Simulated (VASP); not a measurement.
# GaSb: structure and properties in VASP, part 2 of 5

Aim: relax GaSb, then compute properties on the relaxed cell. The start is a computed cell from the Materials Project.

VASP 6.6.1; optB86b-vdW; plane waves and PAW (Ga_d, Sb).

Still holding for the runs below: The k-mesh is coarse for a metal. The electron count would fill whole bands, but the bands touch or overlap. That can be a semimetal, a small gap that the functional closes or, with several bands partly filled, an ordinary metal.

So far. Step 2 (Relaxing cell and atoms (optB86b-vdW)): It ends with forces that vanish by symmetry and a pressure of -0.02 GPa. Step 3 (Second relaxation): It ends with forces that vanish by symmetry and a pressure of 0.00 GPa. The volume moved by under 0.01 %: the run met its threshold at the first step.

## (4) Density, ELF and potential (optB86b-vdW)

The relaxed cell gets a fresh self-consistent run, on a basis set for its own volume, to fix the density and to check the remaining stress.

Contents of INCAR:

```
SYSTEM = GaSb
PREC = Accurate
ENCUT = 400
EDIFF = 1E-06
NELM = 100
ISMEAR = 0
SIGMA = 0.05
LREAL = .FALSE.
ALGO = Normal
GGA = MK
AGGAC = 0
LUSE_VDW = .TRUE.
PARAM1 = 0.1234
PARAM2 = 1
LASPH = .TRUE.
NBANDS = 15
LORBIT = 11
LWAVE = .FALSE.
LCHARG = .TRUE.
ISIF = 2
LELF = .TRUE.
LVHAR = .TRUE.
```

Contents of POSCAR:

```
GaSb
1.0
    0.0000000000      3.0811761586      3.0811761586
    3.0811761586      0.0000000000      3.0811761586
    3.0811761586      3.0811761586      0.0000000000
Ga Sb
1 1
Direct
    0.0000000000      0.0000000000      0.0000000000
    0.7500000000      0.7500000000      0.7500000000
```

Contents of KPOINTS:

```
Automatic mesh
0
Gamma
6 6 6
0 0 0
```

The projector-augmented-wave data sets are Ga_d and Sb (PBE family, release 64).

On the command line:

```console
$ mpirun -np 2 vasp_std
```

The program printed:

```text
[banner, memory and clock lines left out]
running    2 mpi-ranks, on    1 nodes
 distrk:  each k-point on    2 cores,    1 groups
 distr:  one band on    1 cores,    2 groups

 POSCAR found type information on POSCAR GaSb
 POSCAR found :  2 types and       2 ions
 [... a notice as in an earlier step ...]

 [... a notice as in an earlier step ...]

 LDA part: xc-table for (Slater+PW92), standard interpolation
|                                                                             |
|           W    W    AA    RRRRR   N    N  II  N    N   GGGG   !!!           |
|           W    W   A  A   R    R  NN   N  II  NN   N  G    G  !!!           |
|           W    W  A    A  R    R  N N  N  II  N N  N  G       !!!           |
|           W WW W  AAAAAA  RRRRR   N  N N  II  N  N N  G  GGG   !            |
|           WW  WW  A    A  R   R   N   NN  II  N   NN  G    G                |
|           W    W  A    A  R    R  N    N  II  N    N   GGGG   !!!           |
|                                                                             |
|     The number of bands has been changed from the values supplied in        |
|     The orbitals not found in the WAVECAR file will be initialized with     |
|     random numbers, which is usually adequate. For correlated               |
|     calculations, however, you should redo the groundstate calculation.     |
|     I found NBANDS = 15. Now, NBANDS = 16.                                  |
|                                                                             |

 POSCAR, INCAR and KPOINTS ok, starting setup
 FFT: planning ... GRIDC
 FFT: planning ... GRID_SOFT
 FFT: planning ... GRID
 WAVECAR not read
 entering main loop
       N       E                     dE             d eps       ncg     rms          rms(c)
DAV:   1     0.770812805682E+02    0.77081E+02   -0.75013E+03   512   0.114E+03
DAV:   2     0.326745762395E+01   -0.73814E+02   -0.71157E+02   592   0.255E+02
DAV:   3    -0.205682029264E+01   -0.53243E+01   -0.53162E+01   624   0.590E+01
DAV:   4    -0.214105974911E+01   -0.84239E-01   -0.84226E-01   640   0.842E+00
DAV:   5    -0.214309919829E+01   -0.20394E-02   -0.20394E-02   680   0.115E+00    0.293E+00
DAV:   6    -0.209470942320E+01    0.48390E-01   -0.60449E-02   688   0.366E+00    0.174E+00
DAV:   7    -0.207894544992E+01    0.15764E-01   -0.43319E-02   616   0.161E+00    0.314E-01
DAV:   8    -0.207968388919E+01   -0.73844E-03   -0.41970E-03   664   0.724E-01    0.852E-02
DAV:   9    -0.208004886704E+01   -0.36498E-03   -0.53065E-04   608   0.192E-01    0.291E-02
DAV:  10    -0.208007093521E+01   -0.22068E-04   -0.27258E-05   616   0.360E-02    0.971E-03
DAV:  11    -0.208008628390E+01   -0.15349E-04   -0.17608E-05   576   0.295E-02    0.563E-03
DAV:  12    -0.208008676298E+01   -0.47909E-06   -0.88491E-07   640   0.865E-03
   1 F= -.20800868E+01 E0= -.20799082E+01  d E =-.357089E-03
```

It took 18 s on 2 MPI ranks of AMD EPYC 7R43, shared host; peak memory 0.44 GiB; 35 s of CPU time.

From OUTCAR (step 4):

```text
The static configuration has the point symmetry T_d .

 Found     16 irreducible k-points:

   k-points           NKPTS =     16   k-points in BZ     NKDIM =     16   number of bands    NBANDS=     16

   NELECT =      18.0000    total number of electrons

 E-fermi :   4.5866

 k-point     1 :       0.0000    0.0000    0.0000
  band No.  band energies     occupation
    ...
      6      -6.7798      2.00000
      7       4.3671      2.00000
      8       4.5714      1.33335
      9       4.5714      1.33335
     10       4.5714      1.33329
     11       7.3258      0.00000
     12       7.3258      0.00000
     13       7.3258      0.00000
     14      10.3249      0.00000
     15      13.1395      0.00000
    ...

 k-point     2 :       0.1667    0.0000    0.0000
  band No.  band energies     occupation
    ...
      5     -10.4438      2.00000
      6      -6.5059      2.00000
      7       1.8348      2.00000
      8       4.1809      2.00000
      9       4.1809      2.00000
     10       5.4618      0.00000
     11       7.8527      0.00000
     12       7.8527      0.00000
     13       8.4307      0.00000
     14      11.5427      0.00000
    ...

Total vdW correction in eV:      4.1090195

  Total        0.0001582      0.0001582      0.0001582      0.0000000      0.0000000      0.0000000
  in kB        0.0043331      0.0043331      0.0043331      0.0000000      0.0000000      0.0000000
  external PRESSURE =       0.0043331 kB  Pullay stress =       0.0000000 kB

 POSITION                                       TOTAL-FORCE (eV/Angst)
 -----------------------------------------------------------------------------------
      0.00000      0.00000      0.00000        -0.000000      0.000000      0.000000
      4.62176      4.62176      4.62176         0.000000     -0.000000     -0.000000
 -----------------------------------------------------------------------------------
    total drift:                               -0.000003     -0.000003     -0.000003

  FREE ENERGIE OF THE ION-ELECTRON SYSTEM (eV)
  ---------------------------------------------------
  free  energy   TOTEN  =        -2.0800867630 eV

  energy  without entropy=       -2.0797296743  energy(sigma->0) =       -2.07990822

Total vdW correction in eV:      4.1090183

[... 9 parts as in an earlier step ...]

[... 4 further parts left out ...]
```

Numbers from this step:

```
SCF cycles : 12
bands      : 16
pressure   : 4.33e-4 GPa
```

Valence electrons inside each PAW sphere by angular momentum. Sphere charges, by row:

```
atom  s (e)  p (e)  d (e)  tot (e)
 Ga1  0.914  0.748  9.961    11.62
 Sb2  1.134  1.329  0.026    2.489
```

Electrostatic potential energy in the ac plane of a cell with a along [110], b along [-110] and c along [001] of the cube at fractional y = 0.000, with atoms of Ga and Sb within 0.2 Å of it. With pseudopotentials it is smooth inside the atoms' cores, unlike the true potential.

Ten even steps from '0' (-80 eV) to '9' (4 eV), each cell a mean:
```
357999999864357999999864
578999999976578999999976
899999999998899999999998
999999999999999999999999
999999999999999999999999
999999999999999999999999
999999999999999999999999
999999999999999999999999
999999999999999999999999
999986578999999986578999
999841026999999841026999
999710004899999710004899
999720005899999720005899
789863247987789863247987
468988789875468988789875
347999999853347999999853
```
Columns run along a (8.7 Å; values clipped at the 3rd and 97th percentile), rows up along c (6.2 Å), edges of the conventional cell, whose origin can differ from the input's. Atoms in or near the plane, at fractional coordinates: Ga at (0.50, 0.00), Ga at (0.00, 0.00), Sb at (0.75, 0.25), Sb at (0.25, 0.25).

ELF in the ac plane of a cell with a along [110], b along [-110] and c along [001] of the cube at fractional y = 0.000, with atoms of Ga and Sb within 0.2 Å of it. It is the smooth field of the valence electrons, not physical close to the nuclei.

Ten even steps from '0' (0.01) to '9' (0.85), each cell a mean:
```
013333334321013333334321
233210012332233210012332
333200001233333200001233
332000000123332000000123
110000000011110000000011
000000000000000000000000
000001110000000001110000
000134432000000134432000
002467875310002467875310
014789998520014789998520
136898889741136898889741
248986689863248986689863
358997689974358997689974
347998899853347998899853
135899899642135899899642
113577776420113577776420
```
Columns run along a (8.7 Å), rows up along c (6.2 Å), edges of the conventional cell, whose origin can differ from the input's. Atoms in or near the plane, at fractional coordinates: Ga at (0.50, 0.00), Ga at (0.00, 0.00), Sb at (0.75, 0.25), Sb at (0.25, 0.25).

Valence density in the ac plane of a cell with a along [110], b along [-110] and c along [001] of the cube at fractional y = 0.000, with atoms of Ga and Sb within 0.2 Å of it. It is the smooth field of the valence electrons, not physical close to the nuclei.

Ten steps, logarithmic in the rise over the least value, from '_' (0 e/Å³) to '@' (14 e/Å³), each cell a mean:
```
@@##==--::::::::::--**@@@@##==--::::::::::--**@@
**++--::::::::::::--==****++--::::::::::::--==**
----::::::::::::::::--------::::::::::::::::----
::::::::::::::::::::::::::::::::::::::::::::::::
::::::::::::::::::::::::::::::::::::::::::::::::
::::::::::::::::::::::::::::::::::::::::::::::::
::::::::::::::::::::::::::::::::::::::::::::::::
::::::::::::::::::::::::::::::::::::::::::::::::
::::::::::------::::::::::::::::::------::::::::
::::::------------::::::::::::------------::::::
::::::------::------::::::::::------::------::::
::::------..__::----::::::::------..__::----::::
----------::..--------------------::..----------
==--------------------====--------------------==
%%**==--------------++##%%**==--------------++##
@@%%++--------------##@@@@%%++--------------##@@
```
Columns run along a (8.7 Å), rows up along c (6.2 Å), edges of the conventional cell, whose origin can differ from the input's. Atoms in or near the plane, at fractional coordinates: Ga at (0.50, 0.00), Ga at (0.00, 0.00), Sb at (0.75, 0.25), Sb at (0.25, 0.25).

In this run the pressure is 0.00 GPa, small enough to go on; single stress components reach 0.00 GPa.

## (5) Bands along the symmetry lines (optB86b-vdW)

Levels along the symmetry lines show where the bands peak and cross; KPOINTS_OPT computes them in the converged potential.

Changes to INCAR since step 4:

```diff
@@ -15,8 +15,6 @@
 LASPH = .TRUE.
-NBANDS = 15
+NBANDS = 21
 LORBIT = 11
 LWAVE = .FALSE.
-LCHARG = .TRUE.
-ISIF = 2
-LELF = .TRUE.
-LVHAR = .TRUE.
+LCHARG = .FALSE.
+KPAR = 2
```

POSCAR is that of step 4.

KPOINTS is that of step 4.

Contents of KPOINTS_OPT:

```
Line mode
16
Line-mode
Reciprocal
  0.00000000   0.00000000   0.00000000 GAMMA
  0.50000000   0.00000000   0.50000000 X

  0.50000000   0.00000000   0.50000000 X
  0.50000000   0.25000000   0.75000000 W

  0.50000000   0.25000000   0.75000000 W
  0.37500000   0.37500000   0.75000000 K

  0.37500000   0.37500000   0.75000000 K
  0.00000000   0.00000000   0.00000000 GAMMA

  0.00000000   0.00000000   0.00000000 GAMMA
  0.50000000   0.50000000   0.50000000 L

  0.50000000   0.50000000   0.50000000 L
  0.62500000   0.25000000   0.62500000 U

  0.62500000   0.25000000   0.62500000 U
  0.50000000   0.25000000   0.75000000 W

  0.50000000   0.25000000   0.75000000 W
  0.50000000   0.50000000   0.50000000 L

  0.50000000   0.50000000   0.50000000 L
  0.37500000   0.37500000   0.75000000 K

  0.62500000   0.25000000   0.62500000 U
  0.50000000   0.00000000   0.50000000 X
```

On the command line:

```console
$ mpirun -np 2 vasp_std
```

The program printed:

```text
[... set-up lines as in an earlier step ...]
 entering main loop
       N       E                     dE             d eps       ncg     rms          rms(c)
DAV:   1     0.982924575220E+02    0.98292E+02   -0.69956E+03   698   0.911E+02
DAV:   2     0.726144055013E+01   -0.91031E+02   -0.85774E+02   722   0.255E+02
DAV:   3    -0.195639194901E+01   -0.92178E+01   -0.91641E+01   814   0.600E+01
DAV:   4    -0.213974873774E+01   -0.18336E+00   -0.18329E+00   788   0.924E+00
DAV:   5    -0.214305847631E+01   -0.33097E-02   -0.33096E-02   814   0.119E+00    0.293E+00
DAV:   6    -0.209478183171E+01    0.48277E-01   -0.49130E-02   937   0.279E+00    0.173E+00
DAV:   7    -0.207889047022E+01    0.15891E-01   -0.34010E-02   780   0.121E+00    0.321E-01
DAV:   8    -0.207968825760E+01   -0.79779E-03   -0.40266E-03   786   0.534E-01    0.939E-02
DAV:   9    -0.208005788994E+01   -0.36963E-03   -0.51805E-04   755   0.152E-01    0.276E-02
DAV:  10    -0.208007036316E+01   -0.12473E-04   -0.23243E-05   819   0.336E-02    0.109E-02
DAV:  11    -0.208008631395E+01   -0.15951E-04   -0.16306E-05   717   0.207E-02    0.611E-03
DAV:  12    -0.208008669370E+01   -0.37975E-06   -0.86405E-07   778   0.634E-03
   1 F= -.20800867E+01 E0= -.20799081E+01  d E =-.357089E-03
 Start KPOINTS_OPT (optional k-point list driver)
k-point batch [1-16\160]
       N       E                     dE             ncg
DAV:   1     0.245733764020E+01   -0.45773E+04      728
DAV:   2    -0.148190005539E+04   -0.14844E+04      715
DAV:   3    -0.163484411360E+04   -0.15294E+03      771
DAV:   4    -0.163804995061E+04   -0.32058E+01      788
DAV:   5    -0.163810411006E+04   -0.54159E-01      804
DAV:   6    -0.163810661838E+04   -0.25083E-02      986
DAV:   7    -0.163810665148E+04   -0.33098E-04      858
DAV:   8    -0.163810665218E+04   -0.69907E-06      648
[...]
k-point batch [145-160\160]
       N       E                     dE             ncg
DAV:   1    -0.820614237184E+02   -0.85209E+04      736
DAV:   2    -0.160084575568E+04   -0.15188E+04      704
DAV:   3    -0.176013878716E+04   -0.15929E+03      850
DAV:   4    -0.176331572653E+04   -0.31769E+01      827
DAV:   5    -0.176337143252E+04   -0.55706E-01      803
DAV:   6    -0.176337432033E+04   -0.28878E-02      990
DAV:   7    -0.176337432808E+04   -0.77486E-05      797
DAV:   8    -0.176337432818E+04   -0.96486E-07      767
```

Wall time 63 s (2 MPI ranks); peak memory 0.6 GiB; 2.1 min of CPU time.

From OUTCAR (step 5):

```text
   k-points           NKPTS =     16   k-points in BZ     NKDIM =     16   number of bands    NBANDS=     21

   NELECT =      18.0000    total number of electrons

 E-fermi :   4.5866

 k-point     1 :       0.0000    0.0000    0.0000
  band No.  band energies     occupation
    ...
      6      -6.7799      2.00000
      7       4.3670      2.00000
      8       4.5714      1.33335
      9       4.5714      1.33335
     10       4.5714      1.33329
     11       7.3258      0.00000
     12       7.3258      0.00000
     13       7.3258      0.00000
     14      10.3249      0.00000
     15      13.1395      0.00000
    ...

Total vdW correction in eV:      4.1090245

  Total        0.0015687      0.0015687      0.0015687      0.0000000     -0.0000000      0.0000000
  in kB        0.0429617      0.0429617      0.0429617      0.0000000     -0.0000000      0.0000000
  external PRESSURE =       0.0429617 kB  Pullay stress =       0.0000000 kB

  FREE ENERGIE OF THE ION-ELECTRON SYSTEM (eV)
  ---------------------------------------------------
  free  energy   TOTEN  =        -2.0800866937 eV

  energy  without entropy=       -2.0797296050  energy(sigma->0) =       -2.07990815

Total vdW correction in eV:      4.1090194

[... 9 parts as in an earlier step ...]

[... 8 further parts left out ...]
```

Spin-orbit coupling is off here; it can split and shift levels that hold much weight on Sb by tenths of an eV or more.

This step gave:

```yaml
bands: 21
pressure: 0.004296 GPa
```

The electronic bands at the labelled points (eV, zero at the Fermi level; # counts the bands kept in this run):

| point | #1 | #2 | #3 | #4 | #5 | #6 | #7 | #8 |
| --- | --- | --- | --- | --- | --- | --- | --- | --- |
| Γ | -11.37 | -0.22 | -0.02 | -0.02 | -0.02 | 2.74 | 2.74 | 2.74 |
| 0.53 of the way | -10.45 | -4.35 | -1.74 | -1.74 | 1.16 | 2.54 | 5.64 | 5.64 |
| X | -9.00 | -6.76 | -2.52 | -2.52 | 0.88 | 1.24 | 8.47 | 8.47 |
| 0.47 of the way | -8.98 | -6.71 | -2.90 | -2.79 | 1.76 | 2.06 | 6.96 | 7.04 |
| W | -8.96 | -6.64 | -3.27 | -3.06 | 3.54 | 4.28 | 4.30 | 4.72 |
| 0.47 of the way | -9.01 | -6.61 | -3.43 | -2.64 | 2.34 | 3.87 | 5.47 | 5.55 |
| K | -9.06 | -6.59 | -3.53 | -2.15 | 1.37 | 3.80 | 6.45 | 6.67 |
| 0.47 of the way | -10.37 | -4.71 | -2.52 | -0.80 | 1.85 | 3.87 | 4.03 | 4.75 |
| Γ | -11.37 | -0.22 | -0.02 | -0.02 | -0.02 | 2.74 | 2.74 | 2.74 |
| 0.47 of the way | -10.84 | -3.79 | -0.64 | -0.64 | 0.73 | 3.53 | 3.53 | 4.80 |
| L | -9.80 | -6.30 | -1.14 | -1.14 | 0.29 | 3.71 | 3.71 | 6.43 |
| 0.47 of the way | -9.57 | -6.28 | -2.74 | -1.54 | 1.62 | 3.73 | 4.65 | 6.48 |
| U | -9.06 | -6.59 | -3.53 | -2.15 | 1.37 | 3.80 | 6.45 | 6.67 |
| 0.47 of the way | -9.02 | -6.60 | -3.45 | -2.55 | 2.14 | 3.86 | 5.64 | 5.71 |
| W | -8.96 | -6.64 | -3.27 | -3.06 | 3.54 | 4.28 | 4.30 | 4.72 |
| 0.47 of the way | -9.41 | -6.31 | -3.14 | -1.94 | 2.30 | 3.42 | 5.40 | 6.19 |
| L | -9.80 | -6.30 | -1.14 | -1.14 | 0.29 | 3.71 | 3.71 | 6.43 |
| 0.47 of the way | -9.57 | -6.28 | -2.74 | -1.54 | 1.62 | 3.73 | 4.65 | 6.48 |
| K | -9.06 | -6.59 | -3.53 | -2.15 | 1.37 | 3.80 | 6.45 | 6.67 |
| jump to U | -9.06 | -6.59 | -3.53 | -2.15 | 1.37 | 3.80 | 6.45 | 6.67 |
| 0.47 of the way | -9.00 | -6.72 | -3.02 | -2.41 | 1.13 | 2.07 | 7.55 | 7.77 |
| X | -9.00 | -6.76 | -2.52 | -2.52 | 0.88 | 1.24 | 8.47 | 8.47 |

Of the projections kept (Ga, Sb), the largest for each band there, as a share of the weight inside these atoms' spheres; weight between the spheres isn't counted:

```csv
point,#1,#2,#3,#4,#5,#6,#7,#8
Γ,Sb 0.68,Ga 0.60,Sb 0.71,Sb 0.71,Sb 0.71,Ga 0.74,Ga 0.74,Ga 0.74
X,Sb 0.89,Ga 0.80,Sb 0.60,Sb 0.60,Ga 0.57,Ga 0.61,Ga 0.57,Ga 0.57
W,Sb 0.89,Ga 0.81,Sb 0.63,Sb 0.56,Sb 0.58,Sb 0.77,Ga 0.71,Ga 0.76
K,Sb 0.87,Ga 0.78,Sb 0.60,Sb 0.60,Ga 0.58,Sb 0.51,Ga 0.59,Ga 0.56
Γ,Sb 0.68,Ga 0.60,Sb 0.71,Sb 0.71,Sb 0.71,Ga 0.74,Ga 0.74,Ga 0.74
L,Sb 0.76,Ga 0.63,Sb 0.63,Sb 0.63,Ga 0.60,Ga 0.62,Ga 0.62,Ga 0.59
```

The electronic bands as a text plot (rows in eV, shown from -8.0 to 6.9 only):

```
    6.6 | ** *          ***  ****   *   *****  *     ******  **
    6.0 |*  * *     *   ***      ***   *      * *   *      ***
    5.4 |    *         *  **          *      *     ***      *
    4.8 |   *        **  * ****             *    ***  *    **
    4.1 |             **     * *     *     * ** ****   * *** *
    3.5 | **         ** *     ***   *********  *  * *******
    2.9 |*  *       *          ******            * **         *
    2.3 | ** **     *  *                             *
    1.7 | ***  ** **    ********            *****     *    *** *
    1.0 |    ******             *   **     *           * **   ***
    0.4 |*                       * *  *****             *
   -0.2 |**                   ********
   -0.8 |* *                 *  ** *  *****             *
   -1.5 | * **             ** **          ***        *** ***
   -2.1 |  *  **        ***     *   *      * ***    *  *  * ***
   -2.7 |       ***** **     *              *   ** * **    *   **
   -3.3 |   *       *********  *     *       ********       ***
   -4.0 |                     *
   -4.6 |    **              *        *
   -5.2 |                              *
   -5.8 |      *           **           *
   -6.4 |       * *********              ***********************
   -7.1 |        *                                              *
   -7.7 |
         Γ       X    W  K        Γ      L     U  W     L   K|U X
```

There is no gap at this level: valence and conduction bands touch or overlap by little, or lie apart by less than the smearing. Semilocal levels underestimate gaps, so a small one may be lost here.

(Continued in part 3 of 5.)

[Lines on the potential files, build, host, timing and source positions are cut from VASP's logs without a mark.]

[Logs are printed without paths, hosts, clocks, repeated set-up lines and the standing remarks that a program may print on its own settings, such as how far it seeks lower states.]

[Hosts, paths, dates, database ids (printed as entryN), source tags and the programs' standing remarks are cut or masked in the printed files.]

[A measured line is paired with the nearest computed mode of its activity, which favours agreement.]

[In band tables of VASP the shares of atoms and orbitals are scaled to a sum of 1 inside the atoms' spheres.]
